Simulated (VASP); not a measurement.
# CdSiN2 (alpha-NaFeO2 type (invented)) (R-3m) in VASP: a series of runs

CdSiN2 (alpha-NaFeO2 type (invented)) is run at these levels: PBE; tasks: single point, relaxation of cell and atoms.

Everything below comes from runs of VASP 6.6.1. Logs are shortened: lines on timing, memory, paths and dates and some standing lists are left out, and cuts for length are marked.

## (1) The cell of the first run

Symmetry: R-3m, No. 166, trigonal system. Conventional cell: a = 2.922 Å, b = 2.922 Å, c = 16.624 Å, α = 90.00°, β = 90.00°, γ = 120.00°. Within 3.2 Å of Cd (site symmetry -3m) lie 6 N at 2.46 Å and 6 Cd at 2.92 Å. Within 2.6 Å of Si (site symmetry -3m) lie 6 N at 1.95 Å. Within 2.6 Å of N (site symmetry 3m) lie 3 Si at 1.95 Å and 3 Cd at 2.46 Å and 3 N at 2.58 Å.

## (2) Single point, PBE

INCAR

```
SYSTEM = CdSiN2
PREC     = Accurate       ! precision mode
ENCUT    = 520            ! plane-wave cutoff, eV
EDIFF    = 1E-7           ! SCF threshold, eV
ISMEAR   = 0              ! smearing method
SIGMA    = 0.01           ! smearing width, eV
LREAL    = .FALSE.        ! projectors in reciprocal space
LASPH    = .TRUE.         ! aspherical terms in the spheres
NELM     = 100            ! most SCF steps
ALGO     = Normal         ! electronic algorithm
ISIF     = 2              ! what is computed and relaxed
LWAVE    = .FALSE.        ! write WAVECAR
LCHARG   = .FALSE.        ! write CHGCAR
GGA      = PE             ! functional
NBANDS   = 21             ! bands
```

KPOINTS

```
Automatic mesh
0
G
  12 12 12
  0 0 0
```

POSCAR

```
CdSiN2
1.0
    1.4607639066      0.8433724347      5.5414494718
   -1.4607639066      0.8433724347      5.5414494718
    0.0000000000     -1.6867448694      5.5414494718
Cd Si N
1 1 2
Direct
    1.0000000000      0.0000000000      0.0000000000
    0.5000000000      0.5000000000      0.5000000000
    0.2255594622      0.2255594622      0.2255594622
    0.7744405378      0.7744405378      0.7744405378
```

Potentials or basis: VASP PAW PBE potentials, release 64 (Cd, Si, N).

Launch:

```bash
> cat potpaw_PBE.64/Cd/POTCAR potpaw_PBE.64/Si/POTCAR potpaw_PBE.64/N/POTCAR > POTCAR
> mpirun -np 1 vasp_std > vasp.out
```

OUTCAR:

```text
SYSTEM = CdSiN2
   PREC = Accurate
   ENCUT = 520
   EDIFF = 1E-7
   ISMEAR = 0
   LREAL = .FALSE.
   LASPH = .TRUE.
   NELM = 100
   ISIF = 2
   GGA = PE

 ion  position               nearest neighbor table
   1  0.000  0.000  0.000-   4 2.46   4 2.46   3 2.46   3 2.46   4 2.46   3 2.46   2 3.24   2 3.24
                             2 3.24   2 3.24   2 3.24   2 3.24
   2  0.500  0.500  0.500-   3 1.95   3 1.95   4 1.95   4 1.95   3 1.95   4 1.95   1 3.24   1 3.24
                             1 3.24   1 3.24   1 3.24   1 3.24
   3  0.226  0.226  0.226-   2 1.95   2 1.95   2 1.95   1 2.46   1 2.46   1 2.46
   4  0.774  0.774  0.774-   2 1.95   2 1.95   2 1.95   1 2.46   1 2.46   1 2.46

  LATTYP: Found a trigonal (rhomboedric) cell.
 ALAT       =     5.7924753347
 COS(alpha) =     0.8728074517

  Lattice vectors:

 A1 = (   1.4607639066,   0.8433724347,   5.5414494718)
 A2 = (  -1.4607639066,   0.8433724347,   5.5414494718)
 A3 = (   0.0000000000,  -1.6867448694,   5.5414494718)

Analysis of symmetry for initial positions (statically):
=====================================================================
 Subroutine PRICEL returns:
 Original cell was already a primitive cell.

 Routine SETGRP: Setting up the symmetry group for a
 trigonal (rhombohedral) supercell.

 Subroutine GETGRP returns: Found 12 space group operations
 (whereof 12 operations were pure point group operations)
 out of a pool of 12 trial point group operations.

The static configuration has the point symmetry D_3d.

Analysis of symmetry for dynamics (positions and initial velocities):
=====================================================================
 Subroutine PRICEL returns:
 Original cell was already a primitive cell.

 Routine SETGRP: Setting up the symmetry group for a
 trigonal (rhombohedral) supercell.

 Subroutine GETGRP returns: Found 12 space group operations
 (whereof 12 operations were pure point group operations)
 out of a pool of 12 trial point group operations.

The dynamic configuration has the point symmetry D_3d.

 Subroutine INISYM returns: Found 12 space group operations
 (whereof 12 operations are pure point group operations),
 and found     1 'primitive' translations

----------------------------------------------------------------------------------------

                                     Primitive cell

  volume of cell :      40.9613

  direct lattice vectors                    reciprocal lattice vectors
     1.460763907  0.843372435  5.541449472     0.342286661  0.197619296  0.060152734
    -1.460763907  0.843372435  5.541449472    -0.342286661  0.197619296  0.060152734
     0.000000000 -1.686744869  5.541449472     0.000000000 -0.395238592  0.060152734

  length of vectors
     5.792475335  5.792475335  5.792475335     0.399789814  0.399789814  0.399789814

  position of ions in fractional coordinates (direct lattice)
     0.000000000  0.000000000  0.000000000
     0.500000000  0.500000000  0.500000000
     0.225559462  0.225559462  0.225559462
     0.774440538  0.774440538  0.774440538

  ion indices of the primitive-cell ions
   primitive index   ion index
                 1           1
                 2           2
                 3           3
                 4           4

----------------------------------------------------------------------------------------

 KPOINTS: Automatic mesh

Automatic generation of k-mesh.
 Grid dimensions read from file:
 generate k-points for:   12   12   12

 Generating k-lattice:

  Cartesian coordinates                     Fractional coordinates (reciprocal lattice)
     0.028523888  0.016468275  0.005012728     0.083333333  0.000000000 -0.000000000
    -0.028523888  0.016468275  0.005012728     0.000000000  0.083333333 -0.000000000
     0.000000000 -0.032936549  0.005012728    -0.000000000 -0.000000000  0.083333333

  Length of vectors
     0.033315818  0.033315818  0.033315818

  Shift w.r.t. Gamma in fractional coordinates (k-lattice)
     0.000000000  0.000000000  0.000000000

 Subroutine IBZKPT returns following result:
 ===========================================

 Found    189 irreducible k-points:

 Following reciprocal coordinates:
            Coordinates               Weight
  0.000000  0.000000  0.000000      1.000000
  0.083333  0.000000  0.000000      6.000000
  0.166667  0.000000  0.000000      6.000000
  0.250000  0.000000  0.000000      6.000000
  0.333333  0.000000  0.000000      6.000000
  0.416667  0.000000  0.000000      6.000000
[... 16 lines left out ...]
  0.500000  0.166667  0.000000     12.000000
 -0.416667  0.166667  0.000000     12.000000
 [... further k-points ...]
   k-points           NKPTS =    189   k-points in BZ     NKDIM =    189   number of bands    NBANDS=     21
   number of dos      NEDOS =    301   number of ions     NIONS =      4
   total plane-waves  NPLWV = 110592
   dimension x,y,z NGX =    48 NGY =   48 NGZ =   48
   dimension x,y,z NGXF=    96 NGYF=   96 NGZF=   96
   ions per type =               1   1   2
   NGX,Y,Z   is equivalent  to a cutoff of  13.78, 13.78, 13.78 a.u.
   NGXF,Y,Z  is equivalent  to a cutoff of  27.55, 27.55, 27.55 a.u.
 SYSTEM =  CdSiN2
   PREC   = accura    normal or accurate (medium, high low for compatibility)
   ISTART =      0    job   : 0-new  1-cont  2-samecut
   ICHARG =      2    charge: 1-file 2-atom 10-const
   ISPIN  =      1    spin polarized calculation?
   LNONCOLLINEAR =      F non collinear calculations
   LSORBIT =      F    spin-orbit coupling
   LASPH  =      T    aspherical Exc in radial PAW
   ENCUT  =  520.0 eV  38.22 Ry    6.18 a.u.  10.77 10.77 10.77*2*pi/ulx,y,z
   NELM   =    100;   NELMIN=  2; NELMDL= -5     # of ELM steps
   EDIFF  = 0.1E-06   stopping-criterion for ELM
   LREAL  =      F    real-space projection
   EDIFFG = 0.1E-05   stopping-criterion for IOM
   NSW    =      0    number of steps for IOM
   IBRION =     -1    ionic relax: 0-MD 1-quasi-New 2-CG
   NFREE  =      0    steps in history (QN), initial steepest desc. (CG)
   ISIF   =      2    stress and relaxation
   ISYM   =      2    0-nonsym 1-usesym 2-fastsym
   POTIM  = 0.5000    time-step for ionic-motion
   TEBEG  =    0.0;   TEEND  =   0.0 temperature during run
   PSTRESS=    0.0 pullay stress
   NELECT =      26.0000    total number of electrons
   NUPDOWN=      -1.0000    fix difference up-down
   EMIN   =  10.00;   EMAX   =-10.00  energy-range for DOS
   EFERMI =   0.00;   METHOD = LEGACY
   ISMEAR =     0;   SIGMA  =   0.01  broadening in eV -4-tet -1-fermi 0-gaus
   EFERMI_NEDOS =   21; number of points for ismear=-14 and -15
   IALGO  =     38    algorithm
   IMIX   =      4    mixing-type and parameters
     AMIX     =   0.40;   BMIX     =  1.00
     AMIX_MAG =   1.60;   BMIX_MAG =  1.00
  volume/ion in A,a.u.               =      10.24        69.11
  Fermi-wavevector in a.u.,A,eV,Ry     =   1.406937  2.658725 26.932341  1.979471
  Thomas-Fermi vector in A             =   2.529247
   LORBIT       =      0    0 simple, 1 ext, 2 COOP (PROOUT), +10 PAW based schemes
   GGA     = PE    functional components
   LHFCALC =     F    Hartree Fock is set to
   AEXX    =    0.0000 exact exchange contribution
   IVDW    =     0    specifies the selected vdW correction
   LEPSILON=     F    determine dielectric tensor
   LRPA    =     F    only Hartree local field effects (RPA)
 non-spin polarized calculation
 Gauss-broadening in eV      SIGMA  =   0.01
  energy-cutoff  :      520.00
  volume of cell :       40.96
 maximum number of plane-waves:      1137
 NGX is ok and might be reduce to    48
   NGX = 21   NGY = 21   NGZ = 21

 number of electron      26.0000001 magnetization

 Free energy of the ion-electron system (eV)
  ---------------------------------------------------
  ext. energy  EPLUGINS =         0.00000000
  ---------------------------------------------------
  free energy    TOTEN  =       -23.16466819 eV

  energy without entropy =      -23.16466819  energy(sigma->0) =      -23.16466819

 E-fermi :   6.9817     XC(G=0): -12.4126

 val. band max:        6.8674614701   @ k =  -0.1667   0.2500   0.0833
 cond. band min:       7.8749749361   @ k =   0.0000   0.0000   0.0000
 fundamental gap:      1.0075134660
 Fermi energy:         6.9817348073

 k-point     1 :       0.0000    0.0000    0.0000
  band No.  band energies     occupation
      1     -11.0260      2.00000
      2      -7.3038      2.00000
      3      -2.6464      2.00000
      4      -1.8333      2.00000
      5      -1.8333      2.00000
      6      -0.9672      2.00000
[... 13 lines left out ...]
     20      20.1297      0.00000
     21      20.1297      0.00000

 k-point     2 :       0.0833    0.0000    0.0000
  band No.  band energies     occupation
      1     -10.9011      2.00000
      2      -7.2492      2.00000
      3      -2.5271      2.00000
      4      -1.8673      2.00000
      5      -1.7600      2.00000
      6      -1.0130      2.00000
[... 13 lines left out ...]
     20      19.6621      0.00000
     21      20.3011      0.00000

 k-point     3 :       0.1667    0.0000    0.0000
  band No.  band energies     occupation
      1     -10.5330      2.00000
      2      -7.0949      2.00000
      3      -2.3215      2.00000
      4      -1.8594      2.00000
      5      -1.5544      2.00000
      6      -1.1581      2.00000
[... 13 lines left out ...]
     20      18.8077      0.00000
     21      20.6365      0.00000
[... 457 lines left out ...]
 k-point    23 :       0.5000    0.1667    0.0000
  band No.  band energies     occupation
      1      -8.1084      2.00000
      2      -6.6160      2.00000
      3      -2.4032      2.00000
      4      -2.1293      2.00000
      5      -1.7547      2.00000
      6      -1.2544      2.00000
[... 13 lines left out ...]
     20      18.0516      0.00000
     21      19.5690      0.00000

 k-point    24 :      -0.4167    0.1667    0.0000
  band No.  band energies     occupation
      1      -7.6574      2.00000
      2      -6.7853      2.00000
      3      -2.3797      2.00000
      4      -2.2322      2.00000
      5      -1.9648      2.00000
      6      -1.1336      2.00000
[... 13 lines left out ...]
     20      17.9176      0.00000
     21      20.0057      0.00000

 [... further k-points ...]

------------------------ aborting loop because EDIFF is reached ----------------------------------------

  FORCE on cell =-STRESS in cart. coord.  units (eV):
  Direction    XX          YY          ZZ          XY          YZ          ZX
  --------------------------------------------------------------------------------------
  -------------------------------------------------------------------------------------
  Total        0.1885002      0.1885002      0.2859998      0.0000000      0.0000000      0.0000000
  in kB        7.3730687      7.3730687     11.1867057      0.0000000      0.0000000      0.0000000
  external PRESSURE =       8.6442810 kB  Pullay stress =       0.0000000 kB

 VOLUME and BASIS-vectors are now :
 -----------------------------------------------------------------------------
  energy-cutoff  :      520.00
  volume of cell :       40.96
      direct lattice vectors                 reciprocal lattice vectors
     1.460763907  0.843372435  5.541449472     0.342286661  0.197619296  0.060152734
    -1.460763907  0.843372435  5.541449472    -0.342286661  0.197619296  0.060152734
     0.000000000 -1.686744869  5.541449472     0.000000000 -0.395238592  0.060152734

 POSITION                                       TOTAL-FORCE (eV/Angst)
 -----------------------------------------------------------------------------------
      0.00000      0.00000      0.00000        -0.000000      0.000000     -0.000000
      0.00000      0.00000      8.31217         0.000000      0.000000     -0.000000
      0.00000      0.00000      3.74978         0.000000     -0.000000     -0.071036
      0.00000      0.00000     12.87457         0.000000     -0.000000      0.071036
 -----------------------------------------------------------------------------------
    total drift:                                0.000000      0.000000      0.000000

  FREE ENERGIE OF THE ION-ELECTRON SYSTEM (eV)
  ---------------------------------------------------
  free  energy   TOTEN  =       -23.1646681891 eV

  energy  without entropy=      -23.1646681891  energy(sigma->0) =      -23.16466819
```

Wall time 4.6 min (1 thread of Intel Xeon 6975P-C (Granite Rapids), shared host); peak memory 0.42 GiB.

Results:

- Free energy: -23.1647 eV
- Pressure: 0.9 GPa
- Largest force: 0.071 eV/Å
- Band gap on the k mesh: 1.01 eV, indirect (least direct gap 1.68 eV)

Forces on the atoms (eV/Å):
```
Cd   0.000  0.000  0.000
Si   0.000  0.000  0.000
N    0.000  0.000 -0.071
N    0.000  0.000  0.071
```

A k mesh can miss the band edges. A hybrid or GW would open this gap; PBE tends to underestimate it.

## (3) Relaxation of cell and atoms, PBE

This run uses another cell than the first one, of 9.73 Å³/atom, 0.950 times its volume.

INCAR

```
SYSTEM = CdSiN2
PREC = Accurate
ENCUT = 600
EDIFF = 1E-6
ISMEAR = 0
SIGMA = 0.1
LREAL = .FALSE.
LASPH = .TRUE.
NELM = 80
ALGO = Normal
ISIF = 3
LWAVE = .FALSE.
LCHARG = .FALSE.
GGA = PE
IBRION = 2
NSW = 100
EDIFFG = -0.05
```

KPOINTS

```
regular mesh
0
G
  9 9 9
  0 0 0
```

POSCAR

```
CdSiN2
1.0
    1.5096730000      0.8716100000      4.9305710000
   -1.5096730000      0.8716100000      4.9305710000
    0.0000000000     -1.7432200000      4.9305710000
Cd Si N
1 1 2
Direct
    1.0000000000      0.0000000000      0.0000000000
    0.5000000000      0.5000000000      0.5000000000
    0.2500000000      0.2500000000      0.2500000000
    0.7500000000      0.7500000000      0.7500000000
```

Potentials or basis: VASP PAW PBE potentials, release 64 (Cd, Si, N).

Launch:

```bash
> cat potpaw_PBE.64/Cd/POTCAR potpaw_PBE.64/Si/POTCAR potpaw_PBE.64/N/POTCAR > POTCAR
> mpirun -np 1 vasp_std > vasp.out
```

OUTCAR:

```text
SYSTEM = CdSiN2
   PREC = Accurate
   ENCUT = 600
   EDIFF = 1E-6
   ISMEAR = 0
   LREAL = .FALSE.
   LASPH = .TRUE.
   NELM = 80
   ISIF = 3
   GGA = PE
   IBRION = 2
   NSW = 100
   EDIFFG = -0.05

 ion  position               nearest neighbor table
   1  0.000  0.000  0.000-   4 2.13   3 2.13   4 2.13   4 2.13   3 2.13   3 2.13   2 3.02   2 3.02
                             2 3.02   2 3.02   2 3.02   2 3.02
   2  0.500  0.500  0.500-   3 2.13   4 2.13   3 2.13   3 2.13   4 2.13   4 2.13   1 3.02   1 3.02
                             1 3.02   1 3.02   1 3.02   1 3.02
   3  0.250  0.250  0.250-   1 2.13   2 2.13   1 2.13   1 2.13   2 2.13   2 2.13
   4  0.750  0.750  0.750-   2 2.13   1 2.13   2 2.13   2 2.13   1 2.13   1 2.13

  LATTYP: Found a trigonal (rhomboedric) cell.
 ALAT       =     5.2296603088
[... 419 lines left out ...]
  ---------------------------------------------------
  ext. energy  EPLUGINS =         0.00000000
  ---------------------------------------------------
  free energy    TOTEN  =       -23.16667022 eV

  energy without entropy =      -23.16667022  energy(sigma->0) =      -23.16667022

 E-fermi :   7.2703     XC(G=0): -12.3994

 val. band max:        6.8428362622   @ k =  -0.2222   0.2222   0.0000
 cond. band min:       7.7973591349   @ k =   0.0000   0.0000   0.0000
 fundamental gap:      0.9545228727
 Fermi energy:         7.2703368128

 k-point     1 :       0.0000    0.0000    0.0000
  band No.  band energies     occupation
      1     -11.0548      2.00000
      2      -7.3132      2.00000
      3      -2.6736      2.00000
      4      -1.8743      2.00000
      5      -1.8743      2.00000
      6      -1.0056      2.00000
[... 457 lines left out ...]
      4      -1.9164      2.00000
      5      -1.6100      2.00000
      6      -1.2713      2.00000
[... 9 lines left out ...]
     16      13.2352      0.00000
     17      14.9729      0.00000

 [... further k-points ...]
[... 5 lines left out ...]
  --------------------------------------------------------------------------------------
  -------------------------------------------------------------------------------------
  Total        0.1230234      0.1230234      0.1162031     -0.0000000      0.0000000      0.0000000
  in kB        4.8014129      4.8014117      4.5352244     -0.0000000      0.0000000      0.0000000
  external PRESSURE =       4.7126830 kB  Pullay stress =       0.0000000 kB
[... 19 lines left out ...]
  FREE ENERGIE OF THE ION-ELECTRON SYSTEM (eV)
  ---------------------------------------------------
  free  energy   TOTEN  =       -23.1666702205 eV

  energy  without entropy=      -23.1666702205  energy(sigma->0) =      -23.16667022

 reached required accuracy - stopping structural energy minimisation
```

OSZICAR:

```text
N       E                     dE             d eps       ncg     rms          rms(c)
DAV:   1     0.180075738845E+03    0.18008E+03   -0.15892E+04  2970   0.172E+03
DAV:   2    -0.133940262247E+02   -0.19347E+03   -0.18871E+03  3240   0.384E+02
DAV:   3    -0.231514828660E+02   -0.97575E+01   -0.96754E+01  3700   0.928E+01
DAV:   4    -0.232338317644E+02   -0.82349E-01   -0.82263E-01  3510   0.850E+00
[... 63 lines left out ...]
DAV:   1    -0.231689047952E+02   -0.36869E-02   -0.20230E-01  2974   0.414E+00    0.309E-01
DAV:   2    -0.231673372772E+02    0.15675E-02   -0.25643E-03  3506   0.562E-01    0.164E-01
DAV:   3    -0.231667079961E+02    0.62928E-03   -0.57297E-04  3459   0.272E-01    0.578E-02
DAV:   4    -0.231666703857E+02    0.37610E-04   -0.12451E-04  3513   0.110E-01    0.204E-02
DAV:   5    -0.231666702205E+02    0.16526E-06   -0.47608E-06  3116   0.198E-02
   7 F= -.23166670E+02 E0= -.23166670E+02  d E =-.140022E+00
```

Run time: 7.1 min. Hardware: 1 thread of Intel Xeon 6975P-C (Granite Rapids), shared host; peak memory 0.3 GiB.

What came out:

```
Free energy                            : -23.1667 eV
Relaxed volume                         : 10.26 Å³/atom
Relaxed cell                           : a = 5.806 Å, b = 5.806 Å, c = 5.806 Å, α = 29.14°, β = 29.14°, γ = 29.14°
Space group after relaxing (to 0.05 Å) : R-3m (No. 166)
Energy gained by relaxing              : 773.5 meV/atom
Ionic steps                            : 7
Pressure after relaxing                : 0.5 GPa
Largest force after relaxing           : 0.017 eV/Å
Band gap on the k mesh                 : 0.95 eV, indirect (least direct gap 1.62 eV)
```

Forces on the atoms (eV/Å):
```
Cd   0.000  0.000  0.000
Si   0.000  0.000  0.000
N    0.000  0.000  0.017
N    0.000  0.000 -0.017
```

The path:
```
step  energy change (eV)  largest force (eV/Å)  pressure (GPa)  volume (Å³)
   1              0.0000                7.2427           28.36        38.93
   2             -1.8789                0.2007          -24.12        49.46
   3             -2.1392                1.5199          -18.24        46.14
   4             -2.9455                1.3130            3.25        40.95
   5             -2.9540                0.9753            0.30        41.39
   6             -3.0926                0.0828            0.53        41.01
   7             -3.0940                0.0174            0.47        41.05
```

Final structure:
```
Cd Si N
1.0
     1.46051    0.84323    5.55556
    -1.46051    0.84323    5.55556
     0.00000   -1.68645    5.55556
Cd Si N
1 1 2
Cartesian
  0.0000 0.0000 0.0000
  0.0000 0.0000 8.3333
  0.0000 0.0000 3.7538
  0.0000 0.0000 12.9129
```

Caveat: the relaxation stopped at a loose force limit of 0.05 eV/Å, so its end isn't a converged minimum. A k mesh can miss the band edges.
